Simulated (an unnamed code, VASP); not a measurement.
**Cross-check of C between VASP and the unnamed code**

Aim: how closely do two programs agree when they are given the same cell, functional and k mesh? The cell is taken from a series of runs on this material, whose earlier steps may have relaxed, scaled, displaced or heated it; both programs get it as it stands.

Main program and level: unnamed code; plane waves, with VASP 6.6.1 beside it; PBEsol.

**1. The starting structure**

The cell holds 2 atoms: 2 C. Cell: a = 2.582 Å, b = 2.490 Å, c = 23.800 Å, α = 90.0°, β = 90.0°, γ = 121.2°. Vacuum lies along c.

**2. VASP: zone-centre phonons, PBEsol, pair 1**

Second derivatives magnify differences that forces hide, and they need a tight electronic threshold.

Lines of VASP's logs that name or quote its potential files are left out.

INCAR

```
SYSTEM = C
PREC = Accurate
ENCUT = 600
EDIFF = 1E-08
NELM = 120
ISMEAR = 0
SIGMA = 0.01
LREAL = .FALSE.
ALGO = Normal
GGA = PS
NBANDS = 10
LORBIT = 11
LWAVE = .FALSE.
LCHARG = .FALSE.
ISIF = 2
IBRION = 8
LASPH = .TRUE.
GGA_COMPAT = .FALSE.
EFERMI = MIDGAP
NELMDL = -8
KPAR = 2
```

POSCAR

```
C
1.0
    2.5815814110      0.0000000000      0.0000000000
   -1.2907907055      2.1292524609      0.0000000000
    0.0000000000      0.0000000000     23.8000000000
C
2
Direct
    0.3324501798      0.6649003596      0.4201680672
    0.6675498202      0.3350996404      0.4201680672
```

KPOINTS

```
Automatic mesh
0
Gamma
24 24 1
0 0 0
```

The projector-augmented-wave data sets are C (PBE family, release 64).

Launch:

```console
$ mpirun -np 2 vasp_std
```

Numbers of over 12 decimals in the logs are rounded to 6 here.

What it wrote:

```text
[banner, memory and clock lines left out]
running    2 mpi-ranks, on    1 nodes
 distrk:  each k-point on    1 cores,    2 groups
 distr:  one band on    1 cores,    1 groups

 POSCAR found type information on POSCAR C
 POSCAR found :  1 types and       2 ions
|                                                                             |
|               ----> ADVICE to this user running VASP <----                  |
|                                                                             |
|     You enforced a specific xc type in the INCAR file but a different       |
|     [... a line on the potential file left out ...]
|     I HOPE YOU KNOW WHAT YOU ARE DOING!                                     |
|                                                                             |

 LDA part: xc-table for (Slater+PW92), standard interpolation
 POSCAR, INCAR and KPOINTS ok, starting setup
 FFT: planning ... GRIDC
 FFT: planning ... GRID_SOFT
 FFT: planning ... GRID
 WAVECAR not read
 entering main loop
       N       E                     dE             d eps       ncg     rms          rms(c)
DAV:   1     0.621649251694E+02    0.62165E+02   -0.32763E+03  3156   0.626E+02
DAV:   2    -0.140612763845E+02   -0.76226E+02   -0.62503E+02  4502   0.117E+02
DAV:   3    -0.201256161585E+02   -0.60643E+01   -0.60259E+01  4500   0.476E+01
DAV:   4    -0.201891266982E+02   -0.63511E-01   -0.63492E-01  4978   0.528E+00
DAV:   5    -0.201894844515E+02   -0.35775E-03   -0.35774E-03  4606   0.311E-01
DAV:   6    -0.201894884946E+02   -0.40432E-05   -0.40431E-05  4994   0.229E-02
DAV:   7    -0.201894885033E+02   -0.86829E-08   -0.86955E-08  4760   0.126E-03
DAV:   8    -0.201894885034E+02   -0.11619E-09   -0.10941E-09  5062   0.962E-05    0.583E+00
DAV:   9    -0.194488636286E+02    0.74062E+00   -0.67395E-01  3666   0.482E+00    0.339E+00
DAV:  10    -0.191652208500E+02    0.28364E+00   -0.93109E-01  4214   0.559E+00    0.767E-01
DAV:  11    -0.191620176886E+02    0.32032E-02   -0.22669E-02  4030   0.993E-01    0.101E-01
DAV:  12    -0.191612952696E+02    0.72242E-03   -0.76247E-04  4648   0.170E-01    0.719E-02
DAV:  13    -0.191601038329E+02    0.11914E-02   -0.23876E-03  4034   0.201E-01    0.568E-02
DAV:  14    -0.191601682721E+02   -0.64439E-04   -0.13642E-04  4004   0.639E-02    0.251E-02
[...]
DAV:  18    -0.191615943974E+02   -0.14625E-03   -0.11487E-05  3860   0.124E-02    0.237E-03
DAV:  19    -0.191616112323E+02   -0.16835E-04   -0.31070E-07  4274   0.248E-03    0.842E-04
DAV:  20    -0.191616271337E+02   -0.15901E-04   -0.43700E-07  3610   0.272E-03    0.923E-04
DAV:  21    -0.191616281587E+02   -0.10249E-05   -0.71453E-09  4274   0.497E-04    0.223E-04
DAV:  22    -0.191616303303E+02   -0.21716E-05   -0.25503E-08  3438   0.620E-04    0.147E-04
DAV:  23    -0.191616304528E+02   -0.12253E-06   -0.57166E-10  4122   0.131E-04    0.544E-05
DAV:  24    -0.191616305297E+02   -0.76913E-07   -0.81037E-10  3474   0.111E-04    0.821E-06
DAV:  25    -0.191616305342E+02   -0.44699E-08   -0.13349E-11  4080   0.220E-05
   1 F= -.19161631E+02 E0= -.19161631E+02  d E =0.000000E+00
 Linear response reoptimize wavefunctions to high precision
DAV:   1    -0.191616305368E+02   -0.25548E-08   -0.82146E-12  3340   0.245E-05
DAV:   2    -0.191616305368E+02    0.90949E-12    0.40372E-12  4814   0.108E-06
 Linear response DOF=           3
 Linear response progress:
  Degree of freedom:   1/  3
       N       E                     dE             d eps       ncg     rms          rms(c)
RMM:   1    -0.122029052603E+00   -0.12203E+00    0.25947E-02 12513   0.219E+00
RMM:   2    -0.115065014096E+00    0.69640E-02   -0.39199E-03 10959   0.468E-01    0.210E-01
RMM:   3    -0.115149155840E+00   -0.84142E-04   -0.57294E-04  8751   0.172E-01    0.115E-01
RMM:   4    -0.115992700940E+00   -0.84355E-03   -0.64666E-04  8740   0.166E-01    0.122E-02
RMM:   5    -0.115884473714E+00    0.10823E-03   -0.16571E-05  9412   0.281E-02    0.216E-03
RMM:   6    -0.115883744476E+00    0.72924E-06   -0.12217E-06  9926   0.475E-03    0.687E-04
RMM:   7    -0.115876480521E+00    0.72640E-05    0.48751E-08 10852   0.154E-03    0.207E-04
RMM:   8    -0.115877807640E+00   -0.13271E-05    0.65564E-08 11122   0.537E-04    0.449E-05
RMM:   9    -0.115877366514E+00    0.44113E-06   -0.17834E-08 12146   0.217E-04    0.798E-06
RMM:  10    -0.115877473619E+00   -0.10711E-06    0.20185E-08 12470   0.103E-04    0.536E-06
RMM:  11    -0.115877439854E+00    0.33765E-07   -0.10062E-07 12719   0.776E-05    0.132E-06
RMM:  12    -0.115877434743E+00    0.51102E-08    0.80283E-08 12276   0.685E-05    0.300E-07
 first order change of Fermi-energy  -0.80156E-05
 force on displaced ion       1 direction 1 : -42.880  -0.009   0.000
 Linear response progress:
  Degree of freedom:   2/  3
       N       E                     dE             d eps       ncg     rms          rms(c)
RMM:   1    -0.122788232897E+00   -0.12279E+00    0.38078E-02  6811   0.222E+00
RMM:   2    -0.116304595951E+00    0.64836E-02   -0.50351E-03  6073   0.489E-01    0.216E-01
RMM:   3    -0.116389460837E+00   -0.84865E-04   -0.66949E-04  4794   0.179E-01    0.118E-01
RMM:   4    -0.117244889491E+00   -0.85543E-03   -0.61330E-04  6014   0.165E-01    0.136E-02
RMM:   5    -0.117224393877E+00    0.20496E-04   -0.12817E-05  6062   0.243E-02    0.544E-03
RMM:   6    -0.117184282600E+00    0.40111E-04   -0.79365E-07  5871   0.719E-03    0.574E-04
RMM:   7    -0.117180233250E+00    0.40493E-05   -0.19779E-07  5844   0.158E-03    0.274E-04
RMM:   8    -0.117179500384E+00    0.73287E-06   -0.13511E-07  6119   0.556E-04    0.780E-05
RMM:   9    -0.117179182220E+00    0.31816E-06   -0.13555E-07  6779   0.276E-04    0.533E-05
RMM:  10    -0.117179284051E+00   -0.10183E-06   -0.16078E-07  7008   0.350E-04    0.314E-05
RMM:  11    -0.117179169835E+00    0.11422E-06   -0.36806E-07  7078   0.219E-04    0.237E-05
RMM:  12    -0.117179197590E+00   -0.27755E-07   -0.13115E-06  7098   0.150E-04    0.934E-06
RMM:  13    -0.117179249075E+00   -0.51485E-07    0.28530E-08  7116   0.164E-04    0.587E-06
RMM:  14    -0.117179190449E+00    0.58625E-07   -0.13620E-07  7182   0.112E-04    0.273E-06
RMM:  15    -0.117179205583E+00   -0.15133E-07   -0.42930E-08  7118   0.112E-04    0.106E-06
RMM:  16    -0.117179194122E+00    0.11461E-07    0.60646E-08  7090   0.973E-05    0.689E-07
RMM:  17    -0.117179198790E+00   -0.46679E-08    0.11265E-08  7014   0.948E-05    0.259E-07
 first order change of Fermi-energy   0.21164E+00
 force on displaced ion       1 direction 2 :  -0.000 -49.153   0.000
 Linear response progress:
  Degree of freedom:   3/  3
       N       E                     dE             d eps       ncg     rms          rms(c)
RMM:   1    -0.145919568501E+00   -0.14592E+00    0.52357E-02  5597   0.201E+00
RMM:   2    -0.146342814162E+00   -0.42325E-03   -0.21306E-03  5483   0.303E-01    0.169E-01
RMM:   3    -0.146236421929E+00    0.10639E-03   -0.53246E-04  5915   0.145E-01    0.886E-02
RMM:   4    -0.146455926650E+00   -0.21950E-03   -0.26853E-04  5947   0.102E-01    0.156E-02
RMM:   5    -0.146303698439E+00    0.15223E-03   -0.24898E-05  5712   0.280E-02    0.243E-03
RMM:   6    -0.146298810928E+00    0.48875E-05   -0.51052E-07  5928   0.477E-03    0.972E-04
RMM:   7    -0.146291326799E+00    0.74841E-05   -0.95247E-08  6336   0.185E-03    0.275E-04
RMM:   8    -0.146299899785E+00   -0.85730E-05   -0.67283E-08  6294   0.111E-03    0.164E-04
RMM:   9    -0.146298552784E+00    0.13470E-05   -0.17249E-08  6348   0.490E-04    0.963E-05
RMM:  10    -0.146299375847E+00   -0.82306E-06   -0.43428E-08  6909   0.581E-04    0.338E-05
RMM:  11    -0.146299447892E+00   -0.72045E-07   -0.83649E-09  7166   0.225E-04    0.235E-05
RMM:  12    -0.146299395771E+00    0.52121E-07   -0.13904E-08  7121   0.220E-04    0.925E-06
RMM:  13    -0.146299392791E+00    0.29797E-08    0.18406E-08  7161   0.152E-04    0.544E-06
 first order change of Fermi-energy   0.29530E-04
 force on displaced ion       1 direction 3 :  -0.000  -0.000 -16.880
 Linear response finished
```

From OUTCAR (step 2):

```text
ion  position               nearest neighbor table
   1  0.332  0.665  0.420-   2 1.43   2 1.47   2 1.47
   2  0.668  0.335  0.420-   1 1.43   1 1.47   1 1.47

  LATTYP: Found a base centered orthorhombic cell.
 ALAT       =     2.5815814110
 B/A-ratio  =     1.6495721977
 C/A-ratio  =     9.2191553203

 Subroutine GETGRP returns: Found  8 space group operations
 (whereof  4 operations were pure point group operations)

The static configuration has the point symmetry C_2v.
 The point group associated with its full space group is D_2h.

 Found    157 irreducible k-points:

   k-points           NKPTS =    157   k-points in BZ     NKDIM =    157   number of bands    NBANDS=     10

   dimension x,y,z NGX =    24 NGY =   20 NGZ =  192
   dimension x,y,z NGXF=    48 NGYF=   40 NGZF=  384

   ENCUT  =  600.0 eV  44.10 Ry    6.64 a.u.   5.16  4.97 47.53*2*pi/ulx,y,z

   NELECT =       8.0000    total number of electrons

 k-points in reciprocal lattice and weights: Automatic mesh
   0.00000000  0.00000000  0.00000000       0.002
   0.04166667 -0.00000000  0.00000000       0.007
   0.08333333  0.00000000  0.00000000       0.007
   0.12500000  0.00000000  0.00000000       0.007
   0.16666667  0.00000000  0.00000000       0.007
   0.20833333  0.00000000  0.00000000       0.007
   0.25000000  0.00000000  0.00000000       0.007
   0.29166667  0.00000000  0.00000000       0.007
   0.33333333  0.00000000  0.00000000       0.007
[...]
0.08333333  0.45833333  0.00000000       0.003
   0.00000000  0.50000000  0.00000000       0.002

 average (electrostatic) potential at core
       1 -58.8696       2 -58.8696

  Total       -5.2557300     -0.8869300     -0.0336621      0.0000000      0.0000000      0.0000000
  in kB      -64.3655796    -10.8620051     -0.4122512      0.0000000      0.0000000      0.0000000
  external PRESSURE =     -25.2132786 kB  Pullay stress =       0.0000000 kB

  energy-cutoff  :      600.00
  volume of cell :      130.82
      direct lattice vectors                 reciprocal lattice vectors
     2.581581411  0.000000000  0.000000000     0.387359467  0.234824197  0.000000000
    -1.290790706  2.129252461  0.000000000     0.000000000  0.469648395  0.000000000
     0.000000000  0.000000000 23.800000000     0.000000000  0.000000000  0.042016807

 POSITION                                       TOTAL-FORCE (eV/Angst)
 -----------------------------------------------------------------------------------
      0.00000      1.41574     10.00000         0.000000     -0.016189      0.000000
      1.29079      0.71351     10.00000         0.000000      0.016189     -0.000000
 -----------------------------------------------------------------------------------
    total drift:                               -0.000000      0.000000      0.000002

 Eigenvectors and eigenvalues of the dynamical matrix
 ----------------------------------------------------

   1 f  =   44.725059 THz   281.015836 2PiTHz 1491.867394 cm-1   184.967900 meV
             X         Y         Z           dx          dy          dz
      0.000000  1.415741 10.000000     0.000000    0.707107   -0.000000
      1.290791  0.713512 10.000000     0.000000   -0.707107    0.000000

   2 f  =   41.773765 THz   262.472309 2PiTHz 1393.422826 cm-1   172.762334 meV
             X         Y         Z           dx          dy          dz
      0.000000  1.415741 10.000000     0.707107    0.000000    0.000000
      1.290791  0.713512 10.000000    -0.707107    0.000000    0.000000

   3 f  =   26.209335 THz   164.678106 2PiTHz  874.249298 cm-1   108.393050 meV
             X         Y         Z           dx          dy          dz
      0.000000  1.415741 10.000000     0.000000   -0.000000   -0.707107
      1.290791  0.713512 10.000000     0.000000   -0.000000    0.707107

   4 f  =    0.000000 THz     0.000000 2PiTHz    0.000000 cm-1     0.000000 meV
             X         Y         Z           dx          dy          dz
      0.000000  1.415741 10.000000    -0.707107    0.000000    0.000000
      1.290791  0.713512 10.000000    -0.707107    0.000000    0.000000

   5 f/i=    0.000000 THz     0.000002 2PiTHz    0.000012 cm-1     0.000001 meV
             X         Y         Z           dx          dy          dz
      0.000000  1.415741 10.000000     0.000000   -0.371748   -0.601501
      1.290791  0.713512 10.000000     0.000000   -0.371748   -0.601501

   6 f/i=    0.000001 THz     0.000003 2PiTHz    0.000017 cm-1     0.000002 meV
             X         Y         Z           dx          dy          dz
      0.000000  1.415741 10.000000     0.000000    0.601501   -0.371748
      1.290791  0.713512 10.000000     0.000000    0.601501   -0.371748

 ELASTIC MODULI CONTR FROM IONIC RELAXATION (kBar)
 Direction    XX          YY          ZZ          XY          YZ          ZX
 --------------------------------------------------------------------------------
 XX          -5.6332     16.5118      0.0094      0.0000     -0.0000      0.0000
 YY          16.5118    -48.3988     -0.0277     -0.0000      0.0000      0.0000
 ZZ           0.0094     -0.0277     -0.0000     -0.0000      0.0000      0.0000
 XY           0.0000     -0.0000     -0.0000     -5.2707      0.0000      0.0000
 YZ          -0.0000      0.0000      0.0000      0.0000     -0.0002      0.0000
 ZX           0.0000      0.0000      0.0000      0.0000      0.0000      0.0000
 --------------------------------------------------------------------------------
```

**3. The unnamed code: zone-centre phonons, PBEsol, pair 1**

The unnamed code runs on its PAW soft_1 files.

The same cell, functional and mesh now go to the unnamed code, which takes its cutoff from its data sets.

input.yaml

```yaml
crystal:
  lattice:
    - [2.581581411, 0.0, 0.0]
    - [-1.2907907055, 2.1292524609, 0.0]
    - [0.0, 0.0, 23.8]
  atoms:
    - { symbol: C, position: [0.3324501798, 0.6649003596, 0.4201680672] }
    - { symbol: C, position: [0.6675498202, 0.3350996404, 0.4201680672] }
  periodic: [true, true, false]
kpoints:
  mp_grid: { grid: [24, 24, 1] }
hamiltonian:
  xc: pbesol
  pseudopotentials: { kind: paw, paw: { folder: soft_1 }, xc_functional: pbe }
scf:
  occupations: { method: fixed }
output:
  eigenvalues: true
phonons:
  method: dfpt
```

Launch:

```console
$ dft run input.yaml --threads 4 --pin off --max-ram 16384MiB --backend cpu --events-out ev --progress --plain --runs-dir out
```

What it wrote:

```text
Warning: crystal.symmetry: narrowed to the stabiliser of the run's FFT grids — unitary ops 8 → 4. A phonons.method: dfpt run fills in the rows of the dynamical matrix that it does not solve by its symmetry operations, which is exact only for operations that map its FFT grids onto themselves: filled in by any other, the frequencies could depend on the order in which like atoms are typed, or, by more than the grids' own error, on where the crystal sits among the grids' points. Excluded: 4 operations. The run can therefore solve more perturbations, solve them on more k-points, or both, and cost more. [rest of the remark cut]
Engine: dft, aarch64-unknown-linux-gnu
Pseudopotentials: kind: paw
Pseudopotential: C, paw, valence charge 4, recommended cutoff 420 eV (normal), soft_1/C.paw
Functional definition: PBEsol
  exchange = pbesol_x
  correlation = pbesol_c
Crystal: 2 atoms, lattice volume = 130.825 Å³
Basis set: ecut = 420 eV, 2553 PW (Γ), exchange–correlation on 36×36×320 points (8 copies of the dense FFT grid, shifted against one another)
Bands: 8, of which v1, the nominal top of the filled ones, is band 4 counted from 1 (3 counted from 0)
Symmetry: 8 space group operations
k-points: 157 of 576 (irreducible under 2 space group operations, time reversal used)
Non-local potential: C, projectors of the file, l = 0: 2, l = 1: 2, l = 2: 1
PAW form: soft (Blöchl's): semilocal exchange-correlation on the pseudo side does not see the compensation charge
PAW frozen core: C, regenerated for the run's functional, and the local potential with it (the file was generated under x = pbe(κ = 0.804, μ = 0.219515), c = pbe(β = 0.066725))
PAW one-centre angular grid: C, 110 points (default); XC on 64 Gauss nodes
Initial density: superposition of atomic densities (neutral atoms: chi_scale 0, normalization atom)
Initial wavefunctions: pseudopotential atomic-orbital guess
Functional: x = pbesol(κ = 0.804, μ = 0.123457), c = pbesol(β = 0.046)
SCF iter   1: F=—  HF=-494.170673 eV  |F-HF|=—  |Δ(HF+E_count)|=         —  Δρ=4.28e-2  dr2=2.12e0  ethr=3.10e-3  ⟨swp⟩=6.7  Hψ=10449  notcnv=0  defer=268
preconditioner: auto → none  [insulator: Δε(μ)=0.583 eV  Ē_g=17.838 eV  n_scr=12 (ndim 8)  ℏωp=9.2 eV  f_vac=0.800  ε∞_Penn≈1.3]
SCF iter   2: F=—  HF=-493.301809 eV  |F-HF|=—  |Δ(HF+E_count)|=   8.69e-1  Δρ=1.56e-2  dr2=1.79e-1  ethr=3.10e-3  ⟨swp⟩=3.6  Hψ=4081  notcnv=0  defer=289
SCF iter   3: F=—  HF=-493.245712 eV  |F-HF|=—  |Δ(HF+E_count)|=   5.61e-2  Δρ=3.02e-3  dr2=3.81e-3  ethr=2.23e-3  ⟨swp⟩=3.3  Hψ=3003  notcnv=0  defer=300
SCF iter   4: F=—  HF=-493.245748 eV  |F-HF|=—  |Δ(HF+E_count)|=   3.61e-5  Δρ=1.17e-4  dr2=2.62e-5  ethr=4.76e-5  ⟨swp⟩=3.4  Hψ=3172  notcnv=0  defer=314
SCF iter   5: F=—  HF=-493.245754 eV  |F-HF|=—  |Δ(HF+E_count)|=   5.44e-6  Δρ=4.08e-5  dr2=9.36e-7  ethr=3.27e-7  ⟨swp⟩=3.2  Hψ=2483  notcnv=0  defer=314
SCF iter   6: F=—  HF=-493.245754 eV  |F-HF|=—  |Δ(HF+E_count)|=   6.21e-7  Δρ=7.14e-6  dr2=6.44e-8  ethr=1.17e-8  ⟨swp⟩=2.6  Hψ=2035  notcnv=0  defer=311
SCF iter   7: F=—  HF=-493.245754 eV  |F-HF|=—  |Δ(HF+E_count)|=   2.62e-8  Δρ=1.25e-6  dr2=1.61e-9  ethr=8.05e-10  ⟨swp⟩=3.3  Hψ=2261  notcnv=0  defer=311
SCF iter   8: F=-493.245754 eV  HF=-493.245754 eV  |F-HF|=5.55e-11  |Δ(HF+E_count)|=  6.71e-10  Δρ=3.09e-7  dr2=8.27e-11  ethr=1.25e-12  ⟨swp⟩=17.1  Hψ=14284  notcnv=0
SCF 1 converged in 8 iterations: F = -493.245754 eV  dr2 = 8.27e-11
  greatest PAW one-centre occupation: 0.658 electrons in one spin orbital (limit 2), on the C atom at site 1 (counted from 0), in its partial waves of l = 0
DFPT response loops at Γ: preconditioner auto → none (the input reference at scf.mixing.eps_inf says where Resta's filter doesn't serve); β = 0.50; Broyden in place of MSR1
SCF converged after 8 iterations
Free energy (F): -493.245754 eV
Harris-Foulkes:  -493.245754 eV  (|F-HF|=5.55e-11)
Internal energy: -493.245754 eV  (E = F + TS)
E sigma→0 (E₀):  -493.245754 eV
Fermi energy:    -4.762778 eV
--- Per-component energies (eV) ---
  E_band       = -107.116072
  E_kinetic    = 172.752308
  E_local      = -5874.787257  (includes V_loc(G=0)·N_el)
  E_nonlocal   = 46.378358
  E_hartree    = 2838.805133
  E_xc         = -91.986090
  E_vxc        = -113.633110  (∫ρ·V_xc dr)
  E_paw        = -192.011346  (= ΣΔE_a)
  E_vpaw       = -15.436918  (= ΣTr[D̂ρ^β])
  E_aug_tail   = 0.000034  (compensation charges beyond the density's cutoff)
  E_ewald      = 2607.560905
  E_core_change = 0.042201  (= ΣΔE_core)
  E_smearing   = -0.000000  (= −TS)
  E_closure    = 0.000000  (closes the sum)
  Σ components = -493.245754   (vs F -493.245754, Δ=0.00e0)
--- Band table (eV; the first three rows and the last of 157) ---
  k-point 0: bands = ["-23.4909", "-11.7357", "-7.6923", "-7.3644", "-0.9119 (-0.9123°)", "-0.1531 (-0.1726°)", "0.4975", "0.7722"]
  k-point 1: bands = ["-23.4494", "-11.6865", "-7.7896", "-7.5154", "-0.8559 (-0.8562°)", "-0.0963 (-0.1157°)", "0.5548", "0.8292"]
  k-point 2: bands = ["-23.3249", "-11.5392", "-8.0598", "-7.9496", "-0.6877 (-0.6880°)", "0.0741 (0.0549°)", "0.7266", "1.0002"]
  k-point 156: bands = ["-19.5966", "-14.5685", "-13.1941", "-7.3140", "-1.6988", "4.4849 (4.4848°)", "5.1775", "6.0895"]
  ° read free of the cell's end (the report's vacuum.weakly_bound_levels)
--- Phonons (Γ-DFPT): 3 representative perturbations + reference, on 157 of 576 k-points (Σ response iterations 14) ---
  ASR residual: 5.541e-4 → 0.000e0 eV/Å²; symmetrization residual: 3.605e-7 eV/Å²
  The last average, over the group as it would stand without the narrowing to the FFT grids, took up to 1.421e-14 eV/Å² of the zone centre's force constants
  ASR residual per site (eV/Å²): 5.54e-4 5.54e-4
  Γ frequencies (cm⁻¹): 0.00 0.00 0.00 876.41 1388.11 1488.20
  non-analytic LO–TO correction: not included (Born effective charges unavailable; polar crystals: no LO–TO splitting at Γ)
```

Elapsed: 16 s, on 4 threads of Arm Neoverse V1, shared host; peak memory 0.72 GiB.

Reading the cycles: dr2 is the Hartree energy of the density residual (eV), the measure of convergence; HF is the Harris–Foulkes estimate of the energy, which meets the free energy F at convergence.

[end of part 1 of 2]

[Lines on the potential files, build, host, timing and source positions are cut from VASP's logs without a mark.]

[Logs are printed without paths, hosts, clocks, repeated set-up lines and the standing remarks that a program may print on its own settings, such as how far it seeks lower states.]

[Hosts, paths, dates, database ids (printed as entryN), source tags and the programs' standing remarks are cut or masked in the printed files.]

[VASP runs that did not converge can be left out without a line of their own.]
